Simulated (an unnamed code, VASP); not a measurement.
## Cross-check of GaN between VASP and the unnamed code

Wanted: the spread between two codes on one cell, functional and k mesh. The cell is generated by rule, not measured, and may not be a known phase. The structure shown is the end of the unnamed-code relaxation below.

Method: plane waves, with VASP 6.6.1 beside it; LDA, in the unnamed code.

The structure was built from a prototype and need not be the compound's stable phase.

### Step 1. The structure

It takes space group I4/mmm (No. 139, tetragonal). Conventional cell: a = 3.005 Å, b = 3.005 Å, c = 4.119 Å, α = 90.00°, β = 90.00°, γ = 90.00°. Nearest to N lie 6 Ga at 2.06 to 2.12 Å. Nearest to Ga lie 6 N at 2.06 to 2.12 Å. Farther neighbours and most contacts between anions are not listed.

### Step 2. The unnamed code: relaxation, LDA

The unnamed code runs on its default PAW (the set named soft_2) files.

This run makes the geometry at which the two programs are then compared.

The input, input.yaml:

```yaml
crystal:
  lattice:
    - [3.005, 0.0, 0.0]
    - [0.0, 3.005, 0.0]
    - [0.0, 0.0, 4.2842017715]
  atoms:
    - { symbol: "N", position: [0.0, 0.0, 0.0] }
    - { symbol: Ga, position: [0.5, 0.5, 0.0] }
    - { symbol: "N", position: [0.5, 0.5, 0.5] }
    - { symbol: Ga, position: [0.0, 0.0, 0.5] }
kpoints:
  mp_grid: { grid: [8, 8, 6] }
scf:
  occupations: { method: fixed }
  max_iter: 120
hamiltonian:
  xc: lda
output: {}
relax:
  f_tol: 0.01
  max_steps: 40
  cell: { fix: [a, b, angles] }
```

Run with:

```console
> dft run input.yaml --threads 4 --pin off --max-ram 10240MiB --backend cpu --events-out ev --progress --plain --runs-dir out
```

Numbers of over 12 decimals in the logs are rounded to 6 here.

The program printed:

```text
Engine: dft, aarch64-unknown-linux-gnu
Pseudopotentials: kind: paw
Pseudopotential: N, paw, valence charge 5, recommended cutoff 420 eV (normal), N.paw
Pseudopotential: Ga, paw, valence charge 13, recommended cutoff 420 eV (normal), Ga.paw
Functional definition: SPW92
  exchange = slater_x
  correlation = pw_c
Crystal: 4 atoms, lattice volume = 38.686 Å³
Basis set: ecut = 420 eV, 735 PW (Γ)
Bands: 22, of which v1, the nominal top of the filled ones, is band 18 counted from 1 (17 counted from 0)
Symmetry: 32 space group operations
Space group: I4/mmm (ITA 139), of the structure as read, at distance tolerance 3.4e-5 Å
k-points: 60 of 384
Non-local potential: N, projectors of the file, l = 0: 2, l = 1: 2, l = 2: 1
Non-local potential: Ga, projectors of the file, l = 0: 2, l = 1: 2, l = 2: 3, l = 3: 1
PAW form: soft (Blöchl's): semilocal exchange-correlation on the pseudo side does not see the compensation charge
PAW frozen core: N, regenerated for the run's functional, and the local potential with it (the file was generated under x = pbe(κ = 0.804, μ = 0.219515), c = pbe(β = 0.066725))
PAW frozen core: Ga, regenerated for the run's functional, and the local potential with it (the file was generated under x = pbe(κ = 0.804, μ = 0.219515), c = pbe(β = 0.066725))
PAW one-centre angular grid: N, 110 points (default); XC on 64 Gauss nodes
PAW one-centre angular grid: Ga, 590 points (default); XC on 64 Gauss nodes
Initial density: superposition of atomic densities (neutral atoms: chi_scale 0, normalization atom), corrected by the library's trained network
Initial wavefunctions: pseudopotential atomic-orbital guess
Functional: x = slater, c = lda
SCF iter   1: F=—  HF=-8162.356643 eV  |F-HF|=—  |Δ(HF+E_count)|=         —  Δρ=1.33e-2  dr2=6.61e-2  ethr=1.77e-3  ⟨swp⟩=4.4  Hψ=4746  notcnv=0  defer=91
preconditioner: auto → none  [insulator: Δε(μ)=0.027 eV  Ē_g=16.823 eV  n_scr=14 (ndim 8)  ℏωp=35.8 eV  f_vac=0.000  ε∞_Penn≈5.5]
SCF iter   2: F=—  HF=-8162.339676 eV  |F-HF|=—  |Δ(HF+E_count)|=   1.70e-2  Δρ=6.43e-3  dr2=1.08e-2  ethr=1.84e-4  ⟨swp⟩=2.0  Hψ=2231  notcnv=0  defer=120
SCF iter   3: F=—  HF=-8162.336302 eV  |F-HF|=—  |Δ(HF+E_count)|=   3.37e-3  Δρ=1.61e-3  dr2=4.49e-4  ethr=2.99e-5  ⟨swp⟩=2.0  Hψ=1855  notcnv=0  defer=120
SCF iter   4: F=—  HF=-8162.336138 eV  |F-HF|=—  |Δ(HF+E_count)|=   1.64e-4  Δρ=5.87e-4  dr2=4.29e-5  ethr=1.25e-6  ⟨swp⟩=2.8  Hψ=2400  notcnv=0  defer=112
SCF iter   5: F=—  HF=-8162.336112 eV  |F-HF|=—  |Δ(HF+E_count)|=   2.65e-5  Δρ=2.85e-5  dr2=8.94e-8  ethr=1.19e-7  ⟨swp⟩=2.1  Hψ=2351  notcnv=0  defer=4
SCF iter   6: F=-8162.336112 eV  HF=-8162.336112 eV  |F-HF|=5.85e-9  |Δ(HF+E_count)|=   2.10e-8  Δρ=5.26e-6  dr2=5.07e-9  ethr=2.48e-10  ⟨swp⟩=4.0  Hψ=4724  notcnv=0
SCF 1 converged in 6 iterations: F = -8162.336112 eV  dr2 = 5.07e-9
  greatest PAW one-centre occupation: 0.997 electrons in one spin orbital (limit 2), on the Ga atom at site 3 (counted from 0), in its partial waves of l = 2
relax step   1: F+E_penalty+E_count = -8162.33611196 eV  Δ(F+E_penalty+E_count) = +0.000e0 eV  max|allowed force component| = 1.993e-29 eV/Å  Δτ_max = 0.0000 Å  P = -12.445 GPa  Ω = 38.686 Å³  fix = [a, b, alpha, beta, gamma]  reactions: a -12.084, b -12.084 GPa  (6 SCF iters, dr2 threshold 1.00e-7 eV, accepted)
[...]
relax step   4: F+E_penalty+E_count = -8162.40752000 eV  Δ(F+E_penalty+E_count) = -8.071e-4 eV  max|allowed force component| = 2.401e-29 eV/Å  Δτ_max = 0.0000 Å  P = -3.889 GPa  Ω = 37.228 Å³  energy of the carried Pulay correction = +6.978e-3 eV  fix = [a, b, alpha, beta, gamma]  reactions: a -5.830, b -5.830 GPa  (5 SCF iters, dr2 threshold 4.00e-7 eV, accepted)
[...]
relax step   5: F+E_penalty+E_count = -8162.40241568 eV  Δ(F+E_penalty+E_count) = +5.104e-3 eV  max|allowed force component| = 8.480e-30 eV/Å  Δτ_max = 0.0000 Å  P = -4.093 GPa  Ω = 37.228 Å³  fix = [a, b, alpha, beta, gamma]  reactions: a -5.952, b -5.952 GPa  stress off target by 3.74e-1 GPa on what of the cell is left free  SCF on the basis re-selected at this cell (its energy is not comparable with the rows above)  (6 SCF iters)
[...]
relax step   6: F+E_penalty+E_count = -8162.40260977 eV  Δ(F+E_penalty+E_count) = -1.941e-4 eV  max|allowed force component| = 1.287e-29 eV/Å  Δτ_max = 0.0000 Å  P = -3.869 GPa  Ω = 37.196 Å³  energy of the carried Pulay correction = +1.555e-4 eV  fix = [a, b, alpha, beta, gamma]  reactions: a -5.798, b -5.798 GPa  (3 SCF iters, dr2 threshold 3.49e-7 eV, accepted)
[...]
relax step   7: F+E_penalty+E_count = -8162.40236784 eV  Δ(F+E_penalty+E_count) = +2.419e-4 eV  max|allowed force component| = 9.269e-30 eV/Å  Δτ_max = 0.0000 Å  P = -3.872 GPa  Ω = 37.196 Å³  fix = [a, b, alpha, beta, gamma]  reactions: a -5.799, b -5.799 GPa  stress off target by 1.80e-2 GPa on what of the cell is left free  SCF on the basis re-selected at this cell (its energy is not comparable with the rows above)  (5 SCF iters)
basis re-selected at this cell: Δ(F+E_penalty+E_count) = +2.419e-4 eV, ΔP = -0.002 GPa vs the last step (what re-selecting the basis moved, of the pressure what is left beyond the Pulay correction that the steps carried, after the strain that the cell walked since its last selection, with what the two solves' SCF thresholds leave and, on support functions, any second-order correction that the steps lacked; it is no m [...]
SCF converged after 5 iterations
Free energy (F): -8162.402368 eV
Harris-Foulkes:  -8162.402368 eV  (|F-HF|=9.09e-12)
Internal energy: -8162.402368 eV  (E = F + TS)
E sigma→0 (E₀):  -8162.402368 eV
Fermi energy:    13.040896 eV
--- Per-component energies (eV) ---
  E_band       = 89.394221
  E_kinetic    = 497.182727
  E_local      = -3317.320056  (includes V_loc(G=0)·N_el)
  E_nonlocal   = 960.484652
  E_hartree    = 1556.198005
  E_xc         = -255.965079
  E_vxc        = -269.105242  (∫ρ·V_xc dr)
  E_paw        = -4077.042347  (= ΣΔE_a)
  E_vpaw       = -894.243610  (= ΣTr[D̂ρ^β])
  E_aug_tail   = -0.000143  (compensation charges beyond the density's cutoff)
  E_ewald      = -3529.557174
  E_core_change = 3.617048  (= ΣΔE_core)
  E_smearing   = -0.000000  (= −TS)
  E_closure    = -0.000000  (closes the sum)
  Σ components = -8162.402368   (vs F -8162.402368, Δ=0.00e0)
--- Forces (eV/Å), atoms counted from 1 ---
  atom   1  N     -0.00000000    -0.00000000     0.00000000
  atom   2  Ga     0.00000000     0.00000000    -0.00000000
  atom   3  N     -0.00000000     0.00000000     0.00000000
  atom   4  Ga    -0.00000000     0.00000000     0.00000000
  max |Σ_I F_I| component: 2.45e-29 eV/Å
--- Stress (GPa, compression-positive) ---
       -5.798532      -0.000000      -0.000000
       -0.000000      -5.798532       0.000000
       -0.000000       0.000000      -0.018010
  P = ⅓ Tr σ = -3.8717 GPa (-38.717 kbar)
--- Relaxed structure (5 steps of the walk, 5 accepted, 2 SCFs on fresh bases) ---
  F+E_penalty+E_count = -8162.40236784 eV   max|allowed force component| = 9.269e-30 eV/Å   (the final SCF, on the basis selected at the relaxed cell)
  cell:  # Å, volume = 37.1956 Å³
    - [3.005, 0, 0]
    - [0, 3.005, 0]
    - [0, 0, 4.119104]
  atoms:
    - { symbol: N, position: [0, 0, 0] }
    - { symbol: Ga, position: [0.500000, 0.500000, 0] }
    - { symbol: N, position: [0.500000, 0.500000, 0.5] }
    - { symbol: Ga, position: [0, 0, 0.5] }
```

Wall time 4.8 s (4 threads of Arm Neoverse V1, shared host); peak memory 0.37 GiB.

In the SCF lines HF is the Harris–Foulkes energy and dr2 the Hartree energy of the density residual, in eV; the loop may stop once dr2 is under the threshold and the program's other checks hold. Hψ counts applications of the Hamiltonian.

### Step 3. VASP: single point, LDA

The same cell, functional (in two slightly different forms) and mesh now go to VASP, with its own data sets.

Lines of VASP's logs that name or quote its potential files are left out.

The input, INCAR:

```
SYSTEM = GaN
PREC = Accurate
ENCUT = 600
EDIFF = 1E-06
NELM = 120
ISMEAR = 0
SIGMA = 0.01
LREAL = .FALSE.
ALGO = Normal
GGA = CA
NBANDS = 24
LORBIT = 11
LWAVE = .FALSE.
LCHARG = .FALSE.
ISIF = 2
LASPH = .TRUE.
GGA_COMPAT = .FALSE.
EFERMI = MIDGAP
```

The input, POSCAR:

```
GaN
1.0
    3.0050000000      0.0000000000      0.0000000000
    0.0000000000      3.0050000000      0.0000000000
    0.0000000000      0.0000000000      4.1191039466
N Ga
2 2
Direct
    0.0000000000      0.0000000000      0.0000000000
    0.5000000000      0.5000000000      0.5000000000
    0.5000000000      0.5000000000      0.0000000000
    0.0000000000      0.0000000000      0.5000000000
```

The input, KPOINTS:

```
Automatic mesh
0
Gamma
8 8 6
0 0 0
```

The projector-augmented-wave data sets are N and Ga_d (LDA family, release 64).

Run with:

```console
> mpirun -np 1 vasp_std
```

The program printed:

```text
[banner, memory and clock lines left out]
running    1 mpi-ranks, on    1 nodes
 distrk:  each k-point on    1 cores,    1 groups
 distr:  one band on    1 cores,    1 groups

 POSCAR found type information on POSCAR N Ga
 POSCAR found :  2 types and       4 ions
 LDA part: xc-table for (Slater(with rela. corr.)+CA(PZ))
 , standard interpolation
 POSCAR, INCAR and KPOINTS ok, starting setup
 FFT: planning ... GRIDC
 FFT: planning ... GRID_SOFT
 FFT: planning ... GRID
 WAVECAR not read
 entering main loop
       N       E                     dE             d eps       ncg     rms          rms(c)
DAV:   1     0.253492500054E+03    0.25349E+03   -0.19571E+04  3208   0.318E+03
DAV:   2    -0.826837937961E+00   -0.25432E+03   -0.24358E+03  3192   0.533E+02
DAV:   3    -0.290223963188E+02   -0.28196E+02   -0.27794E+02  3184   0.137E+02
DAV:   4    -0.298179419365E+02   -0.79555E+00   -0.79349E+00  3752   0.245E+01
DAV:   5    -0.298309980714E+02   -0.13056E-01   -0.13048E-01  3280   0.296E+00    0.102E+01
DAV:   6    -0.261612207786E+02    0.36698E+01   -0.10844E+01  5032   0.548E+01    0.292E+00
DAV:   7    -0.262021470586E+02   -0.40926E-01   -0.14415E+00  2936   0.801E+00    0.226E+00
DAV:   8    -0.261690575721E+02    0.33089E-01   -0.25283E-01  4672   0.645E+00    0.950E-01
DAV:   9    -0.261473344130E+02    0.21723E-01   -0.86636E-02  4792   0.502E+00    0.202E-01
DAV:  10    -0.261478395462E+02   -0.50513E-03   -0.45966E-03  3320   0.538E-01    0.540E-02
DAV:  11    -0.261478243977E+02    0.15148E-04   -0.16034E-04  4496   0.289E-01    0.179E-02
DAV:  12    -0.261478254834E+02   -0.10856E-05   -0.22815E-05  3408   0.358E-02    0.771E-03
DAV:  13    -0.261478251574E+02    0.32595E-06   -0.84180E-07  2416   0.216E-02
   1 F= -.26147825E+02 E0= -.26147825E+02  d E =-.131932-136
```

Parts of OUTCAR (step 3):

```text
ion  position               nearest neighbor table
   1  0.000  0.000  0.000-   4 2.06   4 2.06   3 2.12   3 2.12   3 2.12   3 2.12
   2  0.500  0.500  0.500-   3 2.06   3 2.06   4 2.12   4 2.12   4 2.12   4 2.12
   3  0.500  0.500  0.000-   2 2.06   2 2.06   1 2.12   1 2.12   1 2.12   1 2.12
   4  0.000  0.000  0.500-   1 2.06   1 2.06   2 2.12   2 2.12   2 2.12   2 2.12

  LATTYP: Found a simple tetragonal cell.
 ALAT       =     3.0050000000
 C/A-ratio  =     1.3707500654

 Subroutine GETGRP returns: Found 16 space group operations
 (whereof 16 operations were pure point group operations)

The static configuration has the point symmetry D_4h.

 Found     60 irreducible k-points:

   k-points           NKPTS =     60   k-points in BZ     NKDIM =     60   number of bands    NBANDS=     24

   dimension x,y,z NGX =    24 NGY =   24 NGZ =   36
   dimension x,y,z NGXF=    48 NGYF=   48 NGZF=   72

   ENCUT  =  600.0 eV  44.10 Ry    6.64 a.u.   6.00  6.00  8.23*2*pi/ulx,y,z

   NELECT =      36.0000    total number of electrons

 k-points in reciprocal lattice and weights: Automatic mesh
   0.00000000  0.00000000  0.00000000       0.003
   0.12500000  0.00000000  0.00000000       0.010
   0.25000000  0.00000000  0.00000000       0.010
   0.37500000  0.00000000  0.00000000       0.010
   0.50000000  0.00000000  0.00000000       0.005
   0.12500000  0.12500000  0.00000000       0.010
   0.25000000  0.12500000  0.00000000       0.021
   0.37500000  0.12500000  0.00000000       0.021
   0.50000000  0.12500000  0.00000000       0.010
[...]
0.50000000  0.37500000  0.50000000       0.010
   0.50000000  0.50000000  0.50000000       0.003

 average (electrostatic) potential at core
       1 -59.3157       2 -59.3157       3 -62.6810       4 -62.6810

 E-fermi :   7.9956

 k-point     1 :       0.0000    0.0000    0.0000
  band No.  band energies     occupation
    ...
     14       4.6070      2.00000
     15       4.6070      2.00000
     16       7.1184      2.00000
     17       7.4222      2.00000
     18       7.4222      2.00000
     19       8.1708      0.00000
     20      10.3546      0.00000
     21      15.4011      0.00000
     22      20.0459      0.00000
     23      22.1179      0.00000
    ...

 k-point     2 :       0.1250    0.0000    0.0000
  band No.  band energies     occupation
    ...
     14       3.5202      2.00000
     15       4.8555      2.00000
     16       6.3707      2.00000
     17       6.9058      2.00000
     18       7.5361      2.00000
     19       9.1882      0.00000
     20      11.3109      0.00000
     21      15.8882      0.00000
     22      19.8403      0.00000
     23      20.4739      0.00000
    ...

 k-point     3 :       0.2500    0.0000    0.0000
  band No.  band energies     occupation
    ...
     14       2.0697      2.00000
     15       4.6503      2.00000
     16       5.5401      2.00000
     17       6.2500      2.00000
     18       7.7697      2.00000
     19      10.7234      0.00000
     20      12.8077      0.00000
     21      16.6591      0.00000
     22      18.3426      0.00000
     23      18.7734      0.00000
    ...

  Total       -1.0782026     -1.0782026      0.3336241      0.0000000      0.0000000     -0.0000000
  in kB      -46.4428901    -46.4428901     14.3706474      0.0000000      0.0000000     -0.0000000
  external PRESSURE =     -26.1717109 kB  Pullay stress =       0.0000000 kB

  energy-cutoff  :      600.00
  volume of cell :       37.20
      direct lattice vectors                 reciprocal lattice vectors
     3.005000000  0.000000000  0.000000000     0.332778702  0.000000000  0.000000000
     0.000000000  3.005000000  0.000000000     0.000000000  0.332778702  0.000000000
     0.000000000  0.000000000  4.119103947     0.000000000  0.000000000  0.242771247

 POSITION                                       TOTAL-FORCE (eV/Angst)
 -----------------------------------------------------------------------------------
      0.00000      0.00000      0.00000         0.000000      0.000000     -0.000000
      1.50250      1.50250      2.05955         0.000000      0.000000     -0.000000
      1.50250      1.50250      0.00000        -0.000000     -0.000000      0.000000
      0.00000      0.00000      2.05955         0.000000      0.000000     -0.000000
 -----------------------------------------------------------------------------------
    total drift:                                0.000000     -0.000000     -0.000000

  FREE ENERGIE OF THE ION-ELECTRON SYSTEM (eV)
  ---------------------------------------------------
  free  energy   TOTEN  =       -26.1478251574 eV

  energy  without entropy=      -26.1478251574  energy(sigma->0) =      -26.14782516

 total charge
# of ion       s       p       d       tot
------------------------------------------
    1        1.224   2.471   0.000   3.695
    2        1.224   2.471   0.000   3.695
    3        0.731   0.769  10.209  11.708
    4        0.731   0.769  10.209  11.708
--------------------------------------------------
tot          3.909   6.480  20.417  30.806

[... 3 further parts left out ...]
```

The run ends at a pressure of -2.62 GPa.

### Step 4. Differences

Known differences besides the potentials themselves: the two LDA forms differ slightly; fixed occupations in the unnamed code, narrow Gaussian smearing in VASP; the cutoff is 420 eV in the unnamed code and 600 eV in VASP; VASP's log shows a relativistic correction to its local exchange, the unnamed code's none; the unnamed code's pressure holds a Pulay correction, VASP's none. Total energies have different zeros and are not compared.

The two programs side by side:

| quantity | unnamed code | VASP | difference |
| --- | --- | --- | --- |
| pressure (GPa) | -3.87 | -2.62 | -1.25 |
| gap on the k mesh (eV) | 0.331 | 0.350 | -0.019 |

A gap on the mesh is an upper bound, since the band edges may lie between its points.

### Step 5. Results

| Property | Result |
| --- | --- |
| difference in pressure (single point, LDA) | -1.3 GPa |

In words: The difference in pressure is -1.3 GPa (single point, LDA), beyond the 1 GPa picked in this series as the mark of a large difference. What causes the difference of the single point, LDA pair stays open here. How closely two codes agree says nothing of how well the functional describes the real material.

[Lines on the potential files, build, host, timing and source positions are cut from VASP's logs without a mark.]

[Logs are printed without paths, hosts, clocks, repeated set-up lines and the standing remarks that a program may print on its own settings, such as how far it seeks lower states.]

[Hosts, paths, dates, database ids (printed as entryN), source tags and the programs' standing remarks are cut or masked in the printed files.]

[VASP runs that did not converge can be left out without a line of their own.]
